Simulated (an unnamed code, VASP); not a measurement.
## Cross-check of Mo2N between VASP and the unnamed code

Wanted: the spread between two codes on one cell, functional and k mesh. The cell is taken from a series of runs on this material, whose earlier steps may have relaxed, scaled, displaced or heated it; both programs get it as it stands.

Method: plane waves, with VASP 6.6.1 beside it; PBE, in the unnamed code.

## 1. The structure

The cell holds 3 atoms: 1 N and 2 Mo. Cell: a = 2.717 Å, b = 2.717 Å, c = 28.600 Å, α = 90.0°, β = 90.0°, γ = 120.0°. Vacuum lies along c.

## 2. VASP: zone-centre phonons, PBE

Second derivatives magnify differences that forces hide, and they need a tight electronic threshold.

Lines of VASP's logs that name or quote its potential files are left out.

The input, INCAR:

```
SYSTEM = Mo2N
PREC = Accurate
ENCUT = 600
EDIFF = 1E-08
NELM = 120
ISMEAR = 1
SIGMA = 0.2
LREAL = .FALSE.
ALGO = Normal
GGA = PE
NBANDS = 22
LASPH = .TRUE.
LORBIT = 11
LWAVE = .FALSE.
LCHARG = .FALSE.
ISIF = 2
IBRION = 8
GGA_COMPAT = .FALSE.
NELMDL = -8
KPAR = 2
```

The input, POSCAR:

```
Mo2N
1.0
    2.7171110790      0.0000000000      0.0000000000
   -1.3585555395      2.3530872193      0.0000000000
    0.0000000000      0.0000000000     28.6000000000
N Mo
1 2
Direct
    0.0000000000      0.0000000000      0.3496503497
    0.3333333333      0.6666666667      0.4006431253
    0.6666666667      0.3333333333      0.2986575741
```

The input, KPOINTS:

```
Automatic mesh
0
Gamma
18 18 1
0 0 0
```

The projector-augmented-wave data sets are N and Mo_sv (PBE family, release 64).

Launch:

```sh
$ mpirun -np 2 vasp_std
```

Numbers of over 12 decimals in the logs are rounded to 6 here.

Output:

```text
[banner, memory and clock lines left out]
running    2 mpi-ranks, on    1 nodes
 distrk:  each k-point on    1 cores,    2 groups
 distr:  one band on    1 cores,    1 groups

 POSCAR found type information on POSCAR N Mo
 POSCAR found :  2 types and       3 ions
 LDA part: xc-table for (Slater+PW92), standard interpolation
 POSCAR, INCAR and KPOINTS ok, starting setup
 FFT: planning ... GRIDC
 FFT: planning ... GRID_SOFT
 FFT: planning ... GRID
 WAVECAR not read
 entering main loop
       N       E                     dE             d eps       ncg     rms          rms(c)
DAV:   1     0.311183955264E+03    0.31118E+03   -0.19949E+04  2180   0.135E+03
DAV:   2    -0.132411545045E+02   -0.32443E+03   -0.31377E+03  2098   0.360E+02
DAV:   3    -0.309879591822E+02   -0.17747E+02   -0.16987E+02  2080   0.761E+01
DAV:   4    -0.315427074839E+02   -0.55475E+00   -0.53734E+00  2020   0.121E+01
DAV:   5    -0.315561692517E+02   -0.13462E-01   -0.13438E-01  2024   0.164E+00
DAV:   6    -0.315566034843E+02   -0.43423E-03   -0.43415E-03  2132   0.251E-01
DAV:   7    -0.315566101309E+02   -0.66465E-05   -0.66460E-05  2060   0.300E-02
DAV:   8    -0.315566102868E+02   -0.15590E-06   -0.15613E-06  2108   0.452E-03    0.300E+01
DAV:   9    -0.284986011180E+02    0.30580E+01   -0.20879E+01  1968   0.313E+01    0.872E+00
DAV:  10    -0.281518712763E+02    0.34673E+00   -0.41215E+00  1898   0.134E+01    0.704E+00
DAV:  11    -0.279516526972E+02    0.20022E+00   -0.10083E+00  1894   0.743E+00    0.551E-01
DAV:  12    -0.279507939953E+02    0.85870E-03   -0.45810E-02  1820   0.172E+00    0.261E-01
DAV:  13    -0.279497401781E+02    0.10538E-02   -0.37292E-03  2100   0.461E-01    0.857E-02
DAV:  14    -0.279494864307E+02    0.25375E-03   -0.62684E-04  2060   0.184E-01    0.511E-02
[...]
DAV:  21    -0.279496772701E+02   -0.83253E-05   -0.26579E-07  1680   0.199E-03    0.813E-04
DAV:  22    -0.279496946744E+02   -0.17404E-04   -0.95576E-07  1440   0.247E-03    0.504E-04
DAV:  23    -0.279497007641E+02   -0.60897E-05   -0.30846E-07  1562   0.186E-03    0.483E-04
DAV:  24    -0.279497033342E+02   -0.25701E-05   -0.82445E-08  1518   0.910E-04    0.129E-04
DAV:  25    -0.279497044095E+02   -0.10753E-05   -0.34012E-08  1290   0.431E-04    0.589E-05
DAV:  26    -0.279497046250E+02   -0.21542E-06   -0.57070E-09  1210   0.196E-04    0.316E-05
DAV:  27    -0.279497046676E+02   -0.42668E-07   -0.50835E-10  1030   0.102E-04    0.510E-06
DAV:  28    -0.279497046750E+02   -0.73610E-08    0.52520E-11  1018   0.474E-05
   1 F= -.27949705E+02 E0= -.27950505E+02  d E =0.239968E-02
 Linear response reoptimize wavefunctions to high precision
DAV:   1    -0.279497046798E+02   -0.48090E-08    0.16225E-10  1060   0.291E-05
DAV:   2    -0.279497046798E+02   -0.18190E-10    0.24023E-10   898   0.119E-05
 Linear response DOF=           4
 Linear response progress:
  Degree of freedom:   1/  4
       N       E                     dE             d eps       ncg     rms          rms(c)
RMM:   1    -0.236645972986E+00   -0.23665E+00    0.25494E-02  8422   0.228E+00
RMM:   2    -0.222717160756E+00    0.13929E-01   -0.18591E-02  6349   0.572E-01    0.236E-01
RMM:   3    -0.223905058850E+00   -0.11879E-02   -0.26890E-03  6896   0.189E-01    0.126E-01
RMM:   4    -0.225441920263E+00   -0.15369E-02   -0.61451E-04  6597   0.121E-01    0.255E-02
RMM:   5    -0.225500392243E+00   -0.58472E-04   -0.57735E-05  7517   0.311E-02    0.603E-03
RMM:   6    -0.225458297346E+00    0.42095E-04   -0.54508E-06  7226   0.762E-03    0.176E-03
RMM:   7    -0.225456283432E+00    0.20139E-05   -0.73671E-07  7368   0.251E-03    0.428E-04
RMM:   8    -0.225462240240E+00   -0.59568E-05   -0.37599E-07  7803   0.873E-04    0.133E-04
RMM:   9    -0.225461960776E+00    0.27946E-06   -0.15939E-07  7678   0.223E-04    0.296E-05
RMM:  10    -0.225461837580E+00    0.12320E-06   -0.70159E-08  7935   0.741E-05    0.123E-05
RMM:  11    -0.225461778077E+00    0.59503E-07   -0.14056E-08  7725   0.313E-05    0.421E-06
RMM:  12    -0.225461778237E+00   -0.15971E-09   -0.73180E-10  7378   0.123E-05    0.155E-06
 first order change of Fermi-energy   0.41821E-02
 force on displaced ion       1 direction 1 :  -5.763   0.000   0.000
 Linear response progress:
  Degree of freedom:   2/  4
       N       E                     dE             d eps       ncg     rms          rms(c)
RMM:   1    -0.292895518070E+00   -0.29290E+00    0.95280E-02  3562   0.252E+00
RMM:   2    -0.276034751639E+00    0.16861E-01   -0.16916E-02  2429   0.637E-01    0.710E-01
RMM:   3    -0.276725878384E+00   -0.69113E-03   -0.40144E-03  2535   0.270E-01    0.409E-01
RMM:   4    -0.278415397694E+00   -0.16895E-02   -0.97150E-04  2414   0.182E-01    0.314E-02
RMM:   5    -0.278481853941E+00   -0.66456E-04   -0.25067E-04  2566   0.808E-02    0.806E-02
RMM:   6    -0.278244350357E+00    0.23750E-03   -0.99909E-05  2433   0.518E-02    0.119E-02
RMM:   7    -0.278178229837E+00    0.66121E-04   -0.11946E-05  2815   0.188E-02    0.246E-03
RMM:   8    -0.278188703137E+00   -0.10473E-04   -0.55946E-07  2681   0.575E-03    0.773E-04
RMM:   9    -0.278193190139E+00   -0.44870E-05   -0.14487E-07  2802   0.165E-03    0.313E-04
RMM:  10    -0.278195717162E+00   -0.25270E-05    0.40433E-07  2968   0.641E-04    0.199E-04
RMM:  11    -0.278196605412E+00   -0.88825E-06    0.26345E-07  2644   0.369E-04    0.141E-04
RMM:  12    -0.278195927516E+00    0.67790E-06    0.81890E-08  2927   0.327E-04    0.744E-05
RMM:  13    -0.278195232928E+00    0.69459E-06   -0.10650E-07  2661   0.249E-04    0.341E-05
RMM:  14    -0.278195197914E+00    0.35015E-07   -0.81122E-09  2963   0.131E-04    0.226E-05
RMM:  15    -0.278195242295E+00   -0.44381E-07    0.10557E-08  2977   0.133E-04    0.110E-05
RMM:  16    -0.278195280104E+00   -0.37809E-07    0.23497E-10  2874   0.771E-05    0.559E-06
RMM:  17    -0.278195266648E+00    0.13456E-07    0.53231E-08  2852   0.422E-05    0.300E-06
RMM:  18    -0.278195269462E+00   -0.28138E-08   -0.69721E-09  2801   0.326E-05    0.150E-06
 first order change of Fermi-energy  -0.48310E-02
 force on displaced ion       1 direction 3 :  -0.000   0.000 -14.566
 Linear response progress:
  Degree of freedom:   3/  4
       N       E                     dE             d eps       ncg     rms          rms(c)
RMM:   1    -0.721427679490E+00   -0.72143E+00    0.37051E+00  7575   0.205E+01
RMM:   2    -0.523350726665E+00    0.19808E+00   -0.29400E-01 10552   0.373E+00    0.198E-01
RMM:   3    -0.521134919565E+00    0.22158E-02   -0.10905E-02 14157   0.608E-01    0.107E-01
RMM:   4    -0.519395122908E+00    0.17398E-02   -0.17460E-03 15439   0.231E-01    0.426E-02
RMM:   5    -0.519089170182E+00    0.30595E-03   -0.33431E-04 16525   0.799E-02    0.676E-03
RMM:   6    -0.519214264690E+00   -0.12509E-03   -0.18810E-04 15004   0.301E-02    0.695E-03
RMM:   7    -0.519229690922E+00   -0.15426E-04   -0.22892E-04 14975   0.155E-02    0.332E-03
RMM:   8    -0.519329067982E+00   -0.99377E-04   -0.17848E-04 13802   0.125E-02    0.156E-03
RMM:   9    -0.519339587063E+00   -0.10519E-04   -0.99953E-05 15572   0.568E-03    0.217E-04
RMM:  10    -0.519335870069E+00    0.37170E-05   -0.63280E-05 15336   0.313E-03    0.141E-04
RMM:  11    -0.519336366647E+00   -0.49658E-06   -0.41404E-05 16011   0.186E-03    0.118E-04
RMM:  12    -0.519338402398E+00   -0.20358E-05   -0.26512E-05 15157   0.133E-03    0.352E-05
RMM:  13    -0.519339149728E+00   -0.74733E-06   -0.16899E-05 16712   0.821E-04    0.322E-05
RMM:  14    -0.519340076591E+00   -0.92686E-06   -0.10952E-05 15390   0.558E-04    0.129E-05
RMM:  15    -0.519340675548E+00   -0.59896E-06   -0.68766E-06 15687   0.383E-04    0.102E-05
RMM:  16    -0.519340088415E+00    0.58713E-06   -0.44674E-06 13701   0.265E-04    0.232E-05
RMM:  17    -0.519339811082E+00    0.27733E-06   -0.30884E-06 14751   0.178E-04    0.426E-05
RMM:  18    -0.519340207011E+00   -0.39593E-06   -0.21937E-06 13317   0.131E-04    0.287E-05
RMM:  19    -0.519340271727E+00   -0.64716E-07   -0.13636E-06 16015   0.816E-05    0.279E-05
RMM:  20    -0.519340540928E+00   -0.26920E-06   -0.89001E-07 14995   0.693E-05    0.171E-05
RMM:  21    -0.519340594264E+00   -0.53336E-07   -0.55623E-07 17258   0.418E-05    0.154E-05
RMM:  22    -0.519340593059E+00    0.12049E-08   -0.37283E-07 13750   0.255E-05    0.165E-05
RMM:  23    -0.519340584828E+00    0.82314E-08   -0.25336E-07 11320   0.179E-05    0.180E-05
 first order change of Fermi-energy   0.33882E-03
 force on displaced ion       2 direction 1 :  -4.255   0.001  -0.000
 Linear response progress:
  Degree of freedom:   4/  4
       N       E                     dE             d eps       ncg     rms          rms(c)
RMM:   1    -0.105059931119E+01   -0.10506E+01    0.35224E+00  1753   0.204E+01
RMM:   2    -0.845528385378E+00    0.20507E+00   -0.32327E-01  2430   0.364E+00    0.560E-01
RMM:   3    -0.846508074706E+00   -0.97969E-03   -0.90060E-03  2976   0.528E-01    0.350E-01
RMM:   4    -0.859091696316E+00   -0.12584E-01   -0.12650E-02  3020   0.455E-01    0.639E-01
RMM:   5    -0.845553493845E+00    0.13538E-01   -0.42349E-03  2650   0.318E-01    0.282E-02
RMM:   6    -0.845525921739E+00    0.27572E-04   -0.36187E-04  3165   0.796E-02    0.109E-02
RMM:   7    -0.845540181312E+00   -0.14260E-04   -0.32954E-05  3223   0.253E-02    0.649E-03
RMM:   8    -0.845558494622E+00   -0.18313E-04   -0.97253E-06  3138   0.119E-02    0.269E-03
RMM:   9    -0.845559113014E+00   -0.61839E-06    0.53657E-06  3572   0.580E-03    0.105E-03
RMM:  10    -0.845556193379E+00    0.29196E-05    0.19870E-06  3169   0.269E-03    0.247E-04
RMM:  11    -0.845555250404E+00    0.94297E-06    0.81924E-07  3651   0.143E-03    0.134E-04
RMM:  12    -0.845555338636E+00   -0.88232E-07   -0.45976E-08  3053   0.912E-04    0.960E-05
RMM:  13    -0.845555789686E+00   -0.45105E-06    0.31354E-07  3430   0.620E-04    0.433E-05
RMM:  14    -0.845555923074E+00   -0.13339E-06    0.22185E-07  3007   0.404E-04    0.283E-05
RMM:  15    -0.845556265325E+00   -0.34225E-06    0.18100E-07  3296   0.288E-04    0.126E-05
RMM:  16    -0.845556475063E+00   -0.20974E-06    0.21101E-07  3458   0.184E-04    0.778E-06
RMM:  17    -0.845556572514E+00   -0.97452E-07    0.12025E-07  3254   0.127E-04    0.652E-06
RMM:  18    -0.845556630668E+00   -0.58154E-07    0.17376E-08  3157   0.102E-04    0.384E-06
RMM:  19    -0.845556683611E+00   -0.52943E-07    0.39098E-08  3198   0.680E-05    0.193E-06
RMM:  20    -0.845556711585E+00   -0.27974E-07    0.30101E-08  3187   0.393E-05    0.121E-06
RMM:  21    -0.845556722232E+00   -0.10647E-07    0.32677E-08  3250   0.242E-05    0.147E-06
RMM:  22    -0.845556726806E+00   -0.45743E-08    0.13481E-08  2855   0.155E-05    0.183E-06
 first order change of Fermi-energy  -0.19780E+00
 force on displaced ion       2 direction 3 :   0.000  -0.000 -11.857
 Linear response finished
```

From OUTCAR (step 2):

```text
ion  position               nearest neighbor table
   1  0.000  0.000  0.350-   2 2.14   3 2.14   2 2.14   3 2.14   3 2.14   2 2.14
   2  0.333  0.667  0.401-   1 2.14   1 2.14   1 2.14   3 3.31   3 3.31   3 3.31
   3  0.667  0.333  0.299-   1 2.14   1 2.14   1 2.14   2 3.31   2 3.31   2 3.31

  LATTYP: Found a hexagonal cell.
 ALAT       =     2.7171110790
 C/A-ratio  =    10.5258854601

 Subroutine GETGRP returns: Found 12 space group operations
 (whereof  6 operations were pure point group operations)

The static configuration has the point symmetry C_3v.
 The point group associated with its full space group is D_3d.

 Found     37 irreducible k-points:

   k-points           NKPTS =     37   k-points in BZ     NKDIM =     37   number of bands    NBANDS=     22

   dimension x,y,z NGX =    24 NGY =   24 NGZ =  240
   dimension x,y,z NGXF=    48 NGYF=   48 NGZF=  480

   ENCUT  =  600.0 eV  44.10 Ry    6.64 a.u.   5.43  5.43 57.12*2*pi/ulx,y,z

   NELECT =      33.0000    total number of electrons

 k-points in reciprocal lattice and weights: Automatic mesh
   0.00000000  0.00000000  0.00000000       0.003
   0.05555556  0.00000000  0.00000000       0.019
   0.11111111  0.00000000  0.00000000       0.019
   0.16666667 -0.00000000  0.00000000       0.019
   0.22222222 -0.00000000  0.00000000       0.019
   0.27777778 -0.00000000  0.00000000       0.019
   0.33333333  0.00000000  0.00000000       0.019
   0.38888889  0.00000000  0.00000000       0.019
   0.44444444 -0.00000000  0.00000000       0.019
[...]
0.33333333  0.27777778  0.00000000       0.037
   0.33333333  0.33333333  0.00000000       0.006

 average (electrostatic) potential at core
       1 -71.8286       2 -83.5887       3 -83.5887

  Total        3.2691406      3.2691406      0.0687396      0.0000000      0.0000000     -0.0000000
  in kB       28.6439382     28.6439382      0.6022906      0.0000000      0.0000000     -0.0000000
  external PRESSURE =      19.2967223 kB  Pullay stress =       0.0000000 kB

  energy-cutoff  :      600.00
  volume of cell :      182.86
      direct lattice vectors                 reciprocal lattice vectors
     2.717111079  0.000000000  0.000000000     0.368037953  0.212486811  0.000000000
    -1.358555539  2.353087219  0.000000000     0.000000000  0.424973623  0.000000000
     0.000000000  0.000000000 28.600000000     0.000000000  0.000000000  0.034965035

 POSITION                                       TOTAL-FORCE (eV/Angst)
 -----------------------------------------------------------------------------------
      0.00000      0.00000     10.00000         0.000000     -0.000000      0.000000
     -0.00000      1.56872     11.45839        -0.000000      0.000000      0.044900
      1.35856      0.78436      8.54161         0.000000     -0.000000     -0.044900
 -----------------------------------------------------------------------------------
    total drift:                                0.000000      0.000000      0.000019

 Eigenvectors and eigenvalues of the dynamical matrix
 ----------------------------------------------------

   1 f  =   16.516235 THz   103.774565 2PiTHz  550.922298 cm-1    68.305629 meV
             X         Y         Z           dx          dy          dz
      0.000000  0.000000 10.000000     0.000000   -0.000000    0.965449
     -0.000000  1.568725 11.458393     0.000000   -0.000000   -0.184266
      1.358556  0.784362  8.541607    -0.000000    0.000000   -0.184266

   2 f  =   10.390689 THz    65.286624 2PiTHz  346.596075 cm-1    42.972417 meV
             X         Y         Z           dx          dy          dz
      0.000000  0.000000 10.000000     0.965306   -0.000004    0.000000
     -0.000000  1.568725 11.458393    -0.184640    0.000001    0.000000
      1.358556  0.784362  8.541607    -0.184640    0.000001    0.000000

   3 f  =   10.390689 THz    65.286624 2PiTHz  346.596075 cm-1    42.972417 meV
             X         Y         Z           dx          dy          dz
      0.000000  0.000000 10.000000    -0.000004   -0.965306    0.000000
     -0.000000  1.568725 11.458393     0.000001    0.184640    0.000000
      1.358556  0.784362  8.541607     0.000001    0.184640    0.000000

   4 f  =    6.471759 THz    40.663260 2PiTHz  215.874639 cm-1    26.765032 meV
             X         Y         Z           dx          dy          dz
      0.000000  0.000000 10.000000    -0.000000   -0.000000    0.000000
     -0.000000  1.568725 11.458393     0.000000    0.000000   -0.707107
      1.358556  0.784362  8.541607    -0.000000   -0.000000    0.707107

   5 f  =    3.783469 THz    23.772237 2PiTHz  126.202942 cm-1    15.647164 meV
             X         Y         Z           dx          dy          dz
      0.000000  0.000000 10.000000    -0.000000    0.000000    0.000000
     -0.000000  1.568725 11.458393    -0.707107    0.000029   -0.000000
      1.358556  0.784362  8.541607     0.707107   -0.000029    0.000000

   6 f  =    3.783469 THz    23.772237 2PiTHz  126.202942 cm-1    15.647164 meV
             X         Y         Z           dx          dy          dz
      0.000000  0.000000 10.000000     0.000000    0.000000   -0.000000
     -0.000000  1.568725 11.458393     0.000029    0.707107   -0.000000
      1.358556  0.784362  8.541607    -0.000029   -0.707107   -0.000000

   7 f/i=    0.003197 THz     0.020087 2PiTHz    0.106640 cm-1     0.013222 meV
             X         Y         Z           dx          dy          dz
      0.000000  0.000000 10.000000    -0.000000   -0.000000   -0.260591
     -0.000000  1.568725 11.458393    -0.000000   -0.000000   -0.682676
      1.358556  0.784362  8.541607    -0.000000   -0.000000   -0.682676

   8 f/i=    0.003684 THz     0.023147 2PiTHz    0.122885 cm-1     0.015236 meV
             X         Y         Z           dx          dy          dz
      0.000000  0.000000 10.000000    -0.260170    0.022256    0.000000
     -0.000000  1.568725 11.458393    -0.680091    0.058179    0.000000
      1.358556  0.784362  8.541607    -0.680091    0.058179    0.000000

   9 f/i=    0.003684 THz     0.023147 2PiTHz    0.122885 cm-1     0.015236 meV
             X         Y         Z           dx          dy          dz
      0.000000  0.000000 10.000000    -0.022256   -0.260170    0.000000
     -0.000000  1.568725 11.458393    -0.058179   -0.680091    0.000000
      1.358556  0.784362  8.541607    -0.058179   -0.680091    0.000000

 ELASTIC MODULI CONTR FROM IONIC RELAXATION (kBar)
 Direction    XX          YY          ZZ          XY          YZ          ZX
 --------------------------------------------------------------------------------
 XX        -233.6035   -201.5328   -364.5750     -0.0000     40.1968      0.0000
 YY        -201.5328   -233.6035   -364.5750      0.0000    -40.1968     -0.0000
 ZZ        -364.5750   -364.5750   -610.9117     -0.0000     -0.0000      0.0000
 XY          -0.0000      0.0000     -0.0000    -16.0353      0.0000     46.8453
 YZ          40.1968    -40.1968     -0.0000      0.0000   -100.7637     -0.0000
 ZX           0.0000     -0.0000      0.0000     46.8453     -0.0000   -136.8527
 --------------------------------------------------------------------------------
```

This run has no spin polarisation, so a moment on Mo, if there is one, isn't seen. Its electron count is odd, so without a moment it is a metal by construction.

[end of part 1 of 2]

[Lines on the potential files, build, host, timing and source positions are cut from VASP's logs without a mark.]

[Logs are printed without paths, hosts, clocks, repeated set-up lines and the standing remarks that a program may print on its own settings, such as how far it seeks lower states.]

[Hosts, paths, dates, database ids (printed as entryN), source tags and the programs' standing remarks are cut or masked in the printed files.]

[VASP runs that did not converge can be left out without a line of their own.]
